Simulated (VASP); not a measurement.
Calculation: vdW-DF-cx, VASP's PBE PAW potentials (set 64) (plane waves; VASP).

VASP ran on this input.

POSCAR:
```
VN
4.0856150
  0.0000000000   0.5000000489   0.5000000489
  0.5000000489   0.0000000000   0.5000000489
  0.5000000489   0.5000000489   0.0000000000
V N
1 1
Cartesian
  0.0000000000   0.0000000000   0.0000000000
  0.5000000489   0.5000000489   0.5000000489
```

INCAR:
```
LWAVE = F
PREC = Accurate
LUSE_VDW = T
SYSTEM = VN
LASPH = T
LREAL = F   ! projection in real space or not
LORBIT = 11   ! lm-projected
ENCUT = 520   ! plane-wave cut-off (eV)
LCHARG = T
ISMEAR = -5
EDIFF = 1E-7
ALGO = Normal   ! blocked Davidson
LMAXMIX = 4   ! l cut-off of mixed one-centre charges
NELM = 100
ISIF = 2   ! forces and stress, cell fixed
NEDOS = 601
AGGAC = 0.0
GGA = CX
```

KPOINTS:
```
K-points
0
gamma
17 17 17
0 0 0
```

POTCAR, in this order: V_sv N (PBE.64 set). Program: vasp_std.

Output of the run:

**OUTCAR**
```
 ion  position               nearest neighbor table
   1  0.000  0.000  0.000-   2 2.04   2 2.04   2 2.04   2 2.04   2 2.04   2 2.04
   2  0.500  0.500  0.500-   1 2.04   1 2.04   1 2.04   1 2.04   1 2.04   1 2.04
  LATTYP: Found a face centered cubic cell.
 ALAT       =     4.0856153998
 Subroutine PRICEL returns:
 Original cell was already a primitive cell.
 Subroutine GETGRP returns: Found 48 space group operations
The static configuration has the point symmetry O_h .
The dynamic configuration has the point symmetry O_h .
 Subroutine INISYM returns: Found 48 space group operations
 Subroutine IBZKPT returns following result:
 Found    165 irreducible k-points:

 Following reciprocal coordinates:
            Coordinates               Weight
  0.000000  0.000000  0.000000      1.000000
  0.058824  0.000000  0.000000      8.000000
  0.117647  0.000000  0.000000      8.000000
  0.176471  0.000000  0.000000      8.000000
  0.235294  0.000000  0.000000      8.000000
  0.294118  0.000000  0.000000      8.000000
  0.352941  0.000000  0.000000      8.000000
  0.411765  0.000000  0.000000      8.000000
  0.470588  0.000000  0.000000      8.000000
  0.058824  0.058824  0.000000      6.000000
  0.117647  0.058824  0.000000     24.000000
  0.176471  0.058824  0.000000     24.000000
  0.235294  0.058824  0.000000     24.000000
  0.294118  0.058824  0.000000     24.000000
  0.352941  0.058824  0.000000     24.000000
  0.411765  0.058824  0.000000     24.000000
  0.470588  0.058824  0.000000     24.000000
 -0.470588  0.058824  0.000000     24.000000
 -0.411765  0.058824  0.000000     24.000000
 -0.352941  0.058824  0.000000     24.000000
 -0.294118  0.058824  0.000000     24.000000
 -0.235294  0.058824  0.000000     24.000000
 -0.176471  0.058824  0.000000     24.000000
 -0.117647  0.058824  0.000000     24.000000
...
```

OSZICAR:
```
       N       E                     dE             d eps       ncg     rms          rms(c)
DAV:   1     0.151025845811E+03    0.15103E+03   -0.10148E+04  4306   0.158E+03
DAV:   2    -0.132276106374E+02   -0.16425E+03   -0.15980E+03  4645   0.425E+02
DAV:   3    -0.206198816544E+02   -0.73923E+01   -0.73229E+01  4654   0.921E+01
DAV:   4    -0.207315731626E+02   -0.11169E+00   -0.11114E+00  5040   0.105E+01
DAV:   5    -0.207326580338E+02   -0.10849E-02   -0.10762E-02  4703   0.101E+00    0.319E+01
DAV:   6    -0.166068640788E+02    0.41258E+01   -0.31386E+01  5465   0.733E+01    0.958E+00
DAV:   7    -0.156801389335E+02    0.92673E+00   -0.77308E+00  5036   0.359E+01    0.103E+01
DAV:   8    -0.155823850526E+02    0.97754E-01   -0.95092E-01  4538   0.150E+01    0.203E+00
DAV:   9    -0.155379663832E+02    0.44419E-01   -0.11519E-01  4924   0.524E+00    0.335E-01
DAV:  10    -0.155376532264E+02    0.31316E-03   -0.77594E-03  4520   0.109E+00    0.296E-01
DAV:  11    -0.155375061705E+02    0.14706E-03   -0.66370E-04  4385   0.354E-01    0.569E-02
DAV:  12    -0.155375173547E+02   -0.11184E-04   -0.98175E-05  4375   0.133E-01    0.688E-02
DAV:  13    -0.155375112845E+02    0.60702E-05   -0.38016E-05  4330   0.832E-02    0.389E-03
DAV:  14    -0.155375124449E+02   -0.11605E-05   -0.65852E-07  4560   0.869E-03    0.254E-03
DAV:  15    -0.155375118158E+02    0.62914E-06   -0.12704E-07  2350   0.516E-03    0.164E-03
DAV:  16    -0.155375118994E+02   -0.83604E-07   -0.53147E-08  2145   0.286E-03
   1 F= -.15537512E+02 E0= -.15537512E+02  d E =0.000000E+00
```

### OUTCAR
```
------------------------ aborting loop because EDIFF is reached ----------------------------------------
  FORCE on cell =-STRESS in cart. coord.  units (eV):
  Direction    XX          YY          ZZ          XY          YZ          ZX
  --------------------------------------------------------------------------------------
  Total       -0.0059228     -0.0059228     -0.0059228     -0.0000000      0.0000000      0.0000000
  in kB       -0.5565759     -0.5565759     -0.5565759     -0.0000000      0.0000000      0.0000000
  external PRESSURE =      -0.5565759 kB  Pullay stress =       0.0000000 kB
  volume of cell :       17.05
      direct lattice vectors                 reciprocal lattice vectors
     0.000000000  2.042807700  2.042807700    -0.244761169  0.244761169  0.244761169
     2.042807700  0.000000000  2.042807700     0.244761169 -0.244761169  0.244761169
     2.042807700  2.042807700  0.000000000     0.244761169  0.244761169 -0.244761169
  FREE ENERGIE OF THE ION-ELECTRON SYSTEM (eV)
  ---------------------------------------------------
  free  energy   TOTEN  =       -15.5375118994 eV

  energy  without entropy=      -15.5375118994  energy(sigma->0) =      -15.53751190

 total charge

# of ion       s       p       d       tot
------------------------------------------
    1        2.247   6.298   3.196  11.741
    2        1.244   2.527   0.000   3.771
--------------------------------------------------
tot          3.491   8.825   3.196  15.512
```
(Selected blocks of OUTCAR.)

For a metal the tetrahedron method with Blöchl corrections gives inexact stress and forces.

The compound is VN in the rock salt structure, which distorts at low temperature. It was relaxed first. The run is not spin-polarised, so no magnetic state was tried. VASP warned that the highest band is occupied, so more bands are needed.
